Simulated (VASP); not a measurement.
# Cu/graphene/Cu: a layered stack, part 2 of 3

Wanted: work functions of both faces and the states inside the barrier.

VASP 6.6.1; PBE; plane waves and PAW (Cu, C).

So far. Step 2 (Relaxing the slab): The run used up its steps with a largest force of 0.19 eV/Å at its last finished step, so it is continued.

## (3) Going on with the relaxation

The relaxation goes on from its last finished geometry.

INCAR

```
SYSTEM = Cu4C3
PREC = Normal
ENCUT = 400
EDIFF = 1E-05
NELM = 120
ISMEAR = -1
SIGMA = 0.1
LREAL = Auto
ALGO = Fast
GGA = PE
NBANDS = 70
LASPH = .TRUE.
LORBIT = 11
LWAVE = .FALSE.
LCHARG = .FALSE.
KPAR = 4
IBRION = 2
NSW = 60
ISIF = 2
EDIFFG = -0.03
POTIM = 0.25
MAXMIX = 40
IDIPOL = 3
LDIPOL = .TRUE.
DIPOL = 0.5 0.5 0.5
```

POSCAR

```
Cu4C3
1.0
    2.4600000000      0.0000000000      0.0000000000
   -1.2300000000      2.1304224933      0.0000000000
    0.0000000000      0.0000000000     41.4409283929
Cu C
8 6
Direct
    0.0000000000      0.0000000000      0.1796962061
    0.3333333300      0.6666666700      0.2308056863
    0.6666666700      0.3333333300      0.2828833463
    0.0000000000      0.0000000000      0.3344372849
    0.0000000000      0.0000000000      0.6655748203
    0.3333333300      0.6666666700      0.7177161229
    0.6666666700      0.3333333300      0.7693168541
    0.0000000000      0.0000000000      0.8206023427
    0.0000000000      0.0000000000      0.4147878176
    0.3333333300      0.6666666700      0.4148003901
    0.0000000000      0.0000000000      0.4995539182
    0.6666666700      0.3333333300      0.4994785128
    0.0000000000      0.0000000000      0.5853026044
    0.3333333300      0.6666666700      0.5850440930
```

KPOINTS

```
Automatic mesh
0
Gamma
12 12 1
0 0 0
```

The projector-augmented-wave data sets are Cu and C (PBE family, release 64).

Command:

```
mpirun -np 4 vasp_std
```

Output:

```text
[... set-up lines as in an earlier step ...]
 entering main loop
       N       E                     dE             d eps       ncg     rms          rms(c)
DAV:   1     0.112724508054E+04    0.11272E+04   -0.41442E+04  2700   0.187E+03
DAV:   2     0.121862616638E+03   -0.10054E+04   -0.93774E+03  2730   0.453E+02
DAV:   3    -0.766652988902E+02   -0.19853E+03   -0.18124E+03  3630   0.236E+02
DAV:   4    -0.968634739069E+02   -0.20198E+02   -0.19340E+02  3680   0.775E+01
DAV:   5    -0.975854502810E+02   -0.72198E+00   -0.71501E+00  4210   0.152E+01    0.306E+01
RMM:   6    -0.313374193920E+03   -0.21579E+03   -0.20441E+02  2968   0.125E+02    0.408E+01
RMM:   7    -0.209167880095E+03    0.10421E+03   -0.90044E+01  3117   0.580E+01    0.756E+01
RMM:   8    -0.427316690607E+03   -0.21815E+03   -0.73948E+01  3666   0.394E+01    0.108E+02
RMM:   9    -0.146404894159E+03    0.28091E+03   -0.16149E+01  3152   0.176E+01    0.644E+01
RMM:  10    -0.180787576589E+03   -0.34383E+02   -0.26491E+01  3226   0.285E+01    0.908E+01
RMM:  11    -0.146142379227E+03    0.34645E+02   -0.17856E+01  3081   0.245E+01    0.798E+01
RMM:  12    -0.100611829231E+03    0.45531E+02   -0.15891E+01  2992   0.244E+01    0.224E+01
RMM:  13    -0.950530750145E+02    0.55588E+01   -0.64683E+00  2791   0.220E+01    0.174E+01
RMM:  14    -0.910532858311E+02    0.39998E+01   -0.98996E-01  2807   0.580E+00    0.152E+01
RMM:  15    -0.882753288415E+02    0.27780E+01   -0.11666E+00  2779   0.799E+00    0.122E+01
RMM:  16    -0.850547835994E+02    0.32205E+01   -0.74896E+00  3495   0.186E+01    0.677E+00
RMM:  17    -0.842549988146E+02    0.79978E+00   -0.61971E-01  2869   0.506E+00    0.540E+00
RMM:  18    -0.836880611578E+02    0.56694E+00   -0.30922E-01  2878   0.394E+00    0.423E+00
RMM:  19    -0.835468552793E+02    0.14121E+00   -0.15260E-01  2857   0.257E+00    0.339E+00
RMM:  20    -0.834225193315E+02    0.12434E+00   -0.10749E-01  2840   0.155E+00    0.277E+00
RMM:  21    -0.833423362323E+02    0.80183E-01   -0.47005E-02  2905   0.102E+00    0.239E+00
RMM:  22    -0.833088366866E+02    0.33500E-01   -0.27186E-02  2879   0.797E-01    0.203E+00
RMM:  23    -0.832512003540E+02    0.57636E-01   -0.23044E-02  2966   0.705E-01    0.161E+00
RMM:  24    -0.832328876067E+02    0.18313E-01   -0.97624E-03  2908   0.510E-01    0.133E+00
RMM:  25    -0.832145276833E+02    0.18360E-01   -0.18428E-02  3124   0.655E-01    0.972E-01
RMM:  26    -0.832044130069E+02    0.10115E-01   -0.75530E-03  2961   0.432E-01    0.804E-01
RMM:  27    -0.831998877396E+02    0.45253E-02   -0.40656E-03  3043   0.263E-01    0.685E-01
RMM:  28    -0.831950041442E+02    0.48836E-02   -0.18718E-03  2852   0.214E-01    0.538E-01
RMM:  29    -0.831927506754E+02    0.22535E-02   -0.22569E-03  3089   0.249E-01    0.414E-01
RMM:  30    -0.831911258640E+02    0.16248E-02   -0.87751E-04  2769   0.142E-01    0.325E-01
RMM:  31    -0.831905863190E+02    0.53954E-03   -0.30540E-04  2658   0.681E-02    0.291E-01
RMM:  32    -0.831896644409E+02    0.92188E-03   -0.29492E-04  2716   0.101E-01    0.208E-01
RMM:  33    -0.831891973685E+02    0.46707E-03   -0.32977E-04  2920   0.957E-02    0.133E-01
RMM:  34    -0.831889616698E+02    0.23570E-03   -0.25548E-04  2912   0.869E-02    0.708E-02
RMM:  35    -0.831889239056E+02    0.37764E-04   -0.51372E-05  2152   0.367E-02    0.491E-02
RMM:  36    -0.831889065271E+02    0.17379E-04   -0.22598E-05  1702   0.247E-02    0.358E-02
RMM:  37    -0.831888999959E+02    0.65311E-05   -0.18616E-05  1651   0.313E-02
   1 F= -.83188900E+02 E0= -.83138982E+02  d E =-.831889E+02
 curvature:   0.00 expect dE= 0.000E+00 dE for cont linesearch  0.000E+00
 trial: gam= 0.00000 g(F)=  0.399E-02 g(S)=  0.000E+00 ort = 0.000E+00 (trialstep = 0.100E+01)
 search vector abs. value=  0.399E-02
 bond charge predicted
       N       E                     dE             d eps       ncg     rms          rms(c)
DAV:   1    -0.831913667206E+02   -0.24602E-02   -0.39968E-01  2948   0.251E+00    0.611E-02
RMM:   2    -0.831918385549E+02   -0.47183E-03   -0.46928E-03  2852   0.535E-01    0.595E-02
RMM:   3    -0.831921126384E+02   -0.27408E-03   -0.23468E-03  3300   0.243E-01    0.757E-02
RMM:   4    -0.831920121217E+02    0.10052E-03   -0.22925E-04  2655   0.905E-02    0.418E-02
RMM:   5    -0.831919825454E+02    0.29576E-04   -0.18544E-04  2520   0.722E-02    0.266E-02
RMM:   6    -0.831919742828E+02    0.82626E-05   -0.48333E-05  2138   0.602E-02
   2 F= -.83191974E+02 E0= -.83141993E+02  d E =-.307429E-02
[... from here on, the cycles between the ionic steps are left out ...]
   3 F= -.83193008E+02 E0= -.83143006E+02  d E =-.410781E-02
   4 F= -.83192799E+02 E0= -.83142747E+02  d E =-.389883E-02
   5 F= -.83193287E+02 E0= -.83143267E+02  d E =-.438662E-02
   6 F= -.83194851E+02 E0= -.83144787E+02  d E =-.156399E-02
   7 F= -.83195298E+02 E0= -.83145228E+02  d E =-.201182E-02
   8 F= -.83195649E+02 E0= -.83145546E+02  d E =-.236225E-02
   9 F= -.83195626E+02 E0= -.83145534E+02  d E =-.233927E-02
  10 F= -.83195647E+02 E0= -.83145549E+02  d E =-.236046E-02
  11 F= -.83195641E+02 E0= -.83145546E+02  d E =-.235389E-02
  12 F= -.83195647E+02 E0= -.83145550E+02  d E =-.236010E-02
  13 F= -.83196030E+02 E0= -.83145959E+02  d E =-.383233E-03
  14 F= -.83196508E+02 E0= -.83146495E+02  d E =-.861262E-03
  15 F= -.83196726E+02 E0= -.83146832E+02  d E =-.107914E-02
  16 F= -.83196758E+02 E0= -.83146814E+02  d E =-.111095E-02
  17 F= -.83196763E+02 E0= -.83146835E+02  d E =-.111662E-02
  18 F= -.83196756E+02 E0= -.83146817E+02  d E =-.110914E-02
  19 F= -.83196761E+02 E0= -.83146827E+02  d E =-.111437E-02
  20 F= -.83197152E+02 E0= -.83147234E+02  d E =-.391309E-03
  21 F= -.83198178E+02 E0= -.83148308E+02  d E =-.141693E-02
  22 F= -.83198838E+02 E0= -.83148960E+02  d E =-.659501E-03
  23 F= -.83200201E+02 E0= -.83150300E+02  d E =-.202332E-02
  24 F= -.83200844E+02 E0= -.83150936E+02  d E =-.642978E-03
  25 F= -.83202701E+02 E0= -.83152764E+02  d E =-.249937E-02
  26 F= -.83200584E+02 E0= -.83150457E+02  d E =-.382569E-03
  27 F= -.83200875E+02 E0= -.83150817E+02  d E =-.673184E-03
  28 F= -.83200874E+02 E0= -.83150779E+02  d E =-.672606E-03
  29 F= -.83200906E+02 E0= -.83150834E+02  d E =-.704770E-03
  30 F= -.83201521E+02 E0= -.83151441E+02  d E =-.615184E-03
  31 F= -.83202066E+02 E0= -.83151978E+02  d E =-.115969E-02
  32 F= -.83202685E+02 E0= -.83152582E+02  d E =-.177888E-02
  33 F= -.83202214E+02 E0= -.83152061E+02  d E =-.130778E-02
  34 F= -.83192931E+02 E0= -.83142781E+02  d E =0.797559E-02
  35 F= -.83200640E+02 E0= -.83150492E+02  d E =0.265906E-03
  36 F= -.83201333E+02 E0= -.83151189E+02  d E =-.426527E-03
  37 F= -.83201503E+02 E0= -.83151360E+02  d E =-.597240E-03
  38 F= -.83201600E+02 E0= -.83151459E+02  d E =-.694080E-03
  39 F= -.83202940E+02 E0= -.83152741E+02  d E =-.133974E-02
  40 F= -.83205321E+02 E0= -.83155143E+02  d E =-.372090E-02
  41 F= -.83206372E+02 E0= -.83156142E+02  d E =-.105052E-02
  42 F= -.83206486E+02 E0= -.83156236E+02  d E =-.116526E-02
 curvature:  -1.44 expect dE=-0.127E-03 dE for cont linesearch -0.625E-04
 ZBRENT: increasing intervall
 opt :   3.9940  next Energy=   -83.206653 (dE=-0.133E-02)
 bond charge predicted
       N       E                     dE             d eps       ncg     rms          rms(c)
DAV:   1    -0.832065275802E+02   -0.45247E-04   -0.12368E-01  2866   0.126E+00    0.311E-02
RMM:   2    -0.832066590493E+02   -0.13147E-03   -0.13356E-03  2532   0.299E-01    0.354E-02
RMM:   3    -0.832067108026E+02   -0.51753E-04   -0.63876E-04  2728   0.134E-01    0.171E-02
RMM:   4    -0.832067207557E+02   -0.99531E-05   -0.10511E-04  2366   0.567E-02    0.155E-02
RMM:   5    -0.832067247159E+02   -0.39602E-05   -0.67355E-06  1482   0.160E-02
  43 F= -.83206725E+02 E0= -.83156443E+02  d E =-.140363E-02
 curvature:  -3.85 expect dE=-0.259E-03 dE for cont linesearch -0.719E-04
 trial: gam=-0.10026 g(F)=  0.671E-04 g(S)=  0.000E+00 ort = 0.113E-03 (trialstep = 0.263E+01)
 search vector abs. value=  0.513E-04
 reached required accuracy - stopping structural energy minimisation
```

Wall time 12 min (4 MPI ranks of AMD EPYC 7R43, shared host); peak memory 1 GiB.

From OUTCAR (step 3):

```text
The static configuration has the point symmetry C_3v.

 Found     19 irreducible k-points:

   NELECT =     112.0000    total number of electrons

 dipolmoment           0.000000      0.000000      0.000020 electrons x Angstroem

 E-fermi :   2.9553

 k-point     1 :       0.0000    0.0000    0.0000
  band No.  band energies     occupation
    ...
     58       1.2069      2.00000
     59       1.4862      2.00000
     60       1.4947      2.00000
     61       2.3159      1.99666
     62       2.3284      1.99622
     63       7.1329      0.00000
     64       7.2804      0.00000
     65       7.6160      0.00000
     66       8.2487      0.00000
     67       8.4015      0.00000
    ...

 k-point     2 :       0.0833   -0.0000    0.0000
  band No.  band energies     occupation
    ...
     58       1.2058      2.00000
     59       1.9671      1.99990
     60       1.9736      1.99989
     61       2.9403      1.07492
     62       2.9508      1.02274
     63       7.3202      0.00000
     64       7.4626      0.00000
     65       7.8191      0.00000
     66       8.4473      0.00000
     67       8.5899      0.00000
    ...

  Total        6.6671665      6.6671665      0.2146883      0.0000000      0.0000000      0.0000000
  in kB       49.1837415     49.1837415      1.5837576      0.0000000      0.0000000      0.0000000
  external PRESSURE =      33.3170802 kB  Pullay stress =       0.0000000 kB

 POSITION                                       TOTAL-FORCE (eV/Angst)
 -----------------------------------------------------------------------------------
      0.00000      0.00000      7.36461        -0.000000      0.000000     -0.021798
     -0.00000      1.42028      9.50890        -0.000000      0.000000     -0.017094
      1.23000      0.71014     11.64066        -0.000000      0.000000     -0.000890
      0.00000      0.00000     13.78013        -0.000000      0.000000     -0.005993
      0.00000      0.00000     27.67522        -0.000000      0.000000      0.014370
     -0.00000      1.42028     29.81598        -0.000000     -0.000000     -0.001036
      1.23000      0.71014     31.94852        -0.000000      0.000000      0.016780
      0.00000      0.00000     34.09287        -0.000000     -0.000000      0.026052
     -1.23000      2.13042     17.22929         0.000000     -0.000000     -0.007451
     -0.00000      1.42028     17.22923         0.000000      0.000000     -0.009940
      0.00000      0.00000     20.69839        -0.000000      0.000000      0.017711
      1.23000      0.71014     20.69949         0.000000      0.000000     -0.017593
     -1.23000      2.13042     24.20144        -0.000000      0.000000      0.005560
     -0.00000      1.42028     24.20177         0.000000     -0.000000      0.001324
 -----------------------------------------------------------------------------------
    total drift:                                0.000006      0.000005     -0.012459

  FREE ENERGIE OF THE ION-ELECTRON SYSTEM (eV)
  ---------------------------------------------------
  free  energy   TOTEN  =       -83.2067247159 eV

  energy  without entropy=      -83.1061616394  energy(sigma->0) =      -83.15644318

 reached required accuracy - stopping structural energy minimisation

 vacuum level on the upper side and lower side of the slab         7.734         7.731

 total charge
# of ion       s       p       d       tot
------------------------------------------
    1        0.475   0.335   9.183   9.993
    2        0.464   0.419   9.182  10.065
    3        0.465   0.420   9.182  10.067
    4        0.476   0.338   9.184   9.998
    5        0.476   0.338   9.184   9.998
    6        0.464   0.420   9.182  10.066
    7        0.464   0.419   9.182  10.065
    8        0.475   0.335   9.183   9.993
    9        0.869   1.795   0.000   2.664
   10        0.868   1.796   0.000   2.664
   11        0.868   1.796   0.000   2.664
   12        0.868   1.799   0.000   2.666
   13        0.868   1.796   0.000   2.664
   14        0.868   1.796   0.000   2.664
--------------------------------------------------
tot          8.968  13.802  73.462  96.232

[... 7 parts as in an earlier step ...]

[... 6 further parts left out ...]
```

CONTCAR:

```
Cu4C3
   1.00000000000000
     2.4600000000000000    0.0000000000000000    0.0000000000000000
    -1.2300000000000000    2.1304224933000002    0.0000000000000000
     0.0000000000000000    0.0000000000000000   41.4409283928999983
  Cu              C
     8     6
Direct
     0.0000000000000000    0.0000000000000000    0.1777133270451638
     0.3333333300000021    0.6666666699999979    0.2294567361183736
     0.6666666699999979    0.3333333300000021    0.2808976032163530
     0.0000000000000000    0.0000000000000000    0.3325246989225235
     0.0000000000000000    0.0000000000000000    0.6678232990799535
     0.3333333300000021    0.6666666699999979    0.7194815866862565
     0.6666666699999979    0.3333333300000021    0.7709412672173978
     0.0000000000000000    0.0000000000000000    0.8226859356831360
     0.0000000000000000    1.0000000000000000    0.4157552918773182
     0.3333333300000021    0.6666666699999979    0.4157540777119627
     0.0000000000000000    0.0000000000000000    0.4994673262376647
     0.6666666699999979    0.3333333300000021    0.4994938506894906
     0.0000000000000000    1.0000000000000000    0.5839984171943027
     0.3333333300000021    0.6666666699999979    0.5840065820200983
```

The run keeps the 6 symmetry operations of its start, so it cannot find a distortion of lower symmetry.

Step by step (22 of 43):

| step | energy less that of the first step (eV) | largest force (eV/Å) |
| --- | --- | --- |
| 1 | 0.0000 | 0.1956 |
| 3 | -0.0041 | 0.0959 |
| 5 | -0.0044 | 0.1414 |
| 7 | -0.0064 | 0.0535 |
| 9 | -0.0067 | 0.0617 |
| 11 | -0.0067 | 0.0559 |
| 13 | -0.0071 | 0.0372 |
| 15 | -0.0078 | 0.0863 |
| 17 | -0.0079 | 0.0677 |
| 19 | -0.0079 | 0.0642 |
| 21 | -0.0093 | 0.0696 |
| 23 | -0.0113 | 0.0887 |
| 25 | -0.0138 | 0.0429 |
| 27 | -0.0120 | 0.0573 |
| 29 | -0.0120 | 0.0604 |
| 31 | -0.0132 | 0.0653 |
| 33 | -0.0133 | 0.3057 |
| 35 | -0.0117 | 0.3719 |
| 37 | -0.0126 | 0.3199 |
| 39 | -0.0140 | 0.3212 |
| 41 | -0.0175 | 0.0380 |
| 43 | -0.0178 | 0.0261 |

The atoms that moved most (Å):

```
atom     dx     dy      dz  length
 Cu5  0.000  0.000   0.093   0.093
 Cu8  0.000  0.000   0.086   0.086
 Cu3  0.000  0.000  -0.082   0.082
 Cu1  0.000  0.000  -0.082   0.082
 Cu4  0.000  0.000  -0.079   0.079
 Cu6  0.000  0.000   0.073   0.073
 Cu7  0.000  0.000   0.067   0.067
 Cu2  0.000  0.000  -0.056   0.056
```

Final coordinates:

```xyz
14
Lattice="2.4600 0.0000 0.0000 -1.2300 2.1304 0.0000 0.0000 0.0000 41.4409" Properties=species:S:1:pos:R:3
Cu    0.0000    0.0000    7.3646
Cu    0.0000    1.4203    9.5089
Cu    1.2300    0.7101   11.6407
Cu    0.0000    0.0000   13.7801
Cu    0.0000    0.0000   27.6752
Cu    0.0000    1.4203   29.8160
Cu    1.2300    0.7101   31.9485
Cu    0.0000    0.0000   34.0929
C     0.0000    0.0000   17.2293
C     0.0000    1.4203   17.2292
C     0.0000    0.0000   20.6984
C     1.2300    0.7101   20.6995
C     0.0000    0.0000   24.2014
C     0.0000    1.4203   24.2018
```

This step gave:

```
electronic cycles       : 290
electrons               : 112
free energy (TOTEN)     : -83.2067 eV
energy at zero smearing : -83.1564 eV
Fermi energy            : 2.955 eV
metallic                : yes
dipole moment           : 0, 0, 2.00e-5 e·Å
```

The run ended after 43 ionic steps, 0.018 eV below its first step, once the forces on the free atoms met EDIFFG = -0.03.

(Part 2 of 3 ends here.)

[Lines on the potential files, build, host, timing and source positions are cut from VASP's logs without a mark.]

[Logs are printed without paths, hosts, clocks, repeated set-up lines and the standing remarks that a program may print on its own settings, such as how far it seeks lower states.]

[Hosts, paths, dates, database ids (printed as entryN), source tags and the programs' standing remarks are cut or masked in the printed files.]

[Runs that stopped without an error message from VASP are left out.]

[In band tables of VASP the shares of atoms and orbitals are scaled to a sum of 1 inside the atoms' spheres.]
